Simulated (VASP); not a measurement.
Wanted: the native input for a VASP 6.6.1 run.

```
Task                   : single point
Functional             : PBE
Potentials or basis    : VASP PAW PBE potentials, release 64 (Sr_sv, Hg)
Cutoff                 : 520 eV
k mesh                 : 4 × 4 × 4
Occupations            : gaussian, width 0.1 eV
Spin                   : no spin polarisation
Dipole correction      : no
Further INCAR settings : ALGO = Normal; EDIFF = 1e-07; NBANDS = 24
```

The structure of SrHg2 lies in POSCAR:

```
SrHg2
1.0
    4.6767157693      0.0000000000      0.0000000000
    0.0000000000      4.6767157693      0.0000000000
    0.0000000000      0.0000000000      6.6664545028
Sr Hg
1 2
Direct
    0.5000000000      0.5000000000      0.0000000000
    0.0000000000      0.0000000000      0.0000000000
    0.5000000000      0.5000000000      0.5000000000
```

The cell was built by a generator and needn't be a form met in nature.

The cell isn't the ideal one: random cell by space group and Wyckoff sites (P4/mmm, No. 123).

The input as run:

INCAR

```
PREC     = Accurate       # precision mode
ENCUT    = 520            # plane-wave cutoff, eV
EDIFF    = 1E-7           # SCF threshold, eV
ISMEAR   = 0              # smearing method
SIGMA    = 0.1            # smearing width, eV
LREAL    = F              # projectors in reciprocal space
LASPH    = T              # aspherical terms in the spheres
NELM     = 100            # most SCF steps
ALGO     = Normal         # electronic algorithm
ISIF     = 2              # what is computed and relaxed
LWAVE    = F              # write WAVECAR
LCHARG   = F              # write CHGCAR
GGA      = PE             # functional
NBANDS   = 24             # bands
```

KPOINTS

```
regular mesh
0
Gamma
  4 4 4
```

Potentials or basis: VASP PAW PBE potentials, release 64 (Sr_sv, Hg).

Command:

```bash
$ cat potpaw_PBE.64/Sr_sv/POTCAR potpaw_PBE.64/Hg/POTCAR > POTCAR
$ mpirun -np 1 vasp_std > vasp.out
```

Results of the run:

* Pressure: 0.1 GPa
* Band gap on the k mesh: none (metal or under the smearing width)

Wall time 30 s on 1 thread of Intel(R) Xeon(R) 6975P-C (Granite Rapids), on a shared host, peak memory 0.26 GiB.
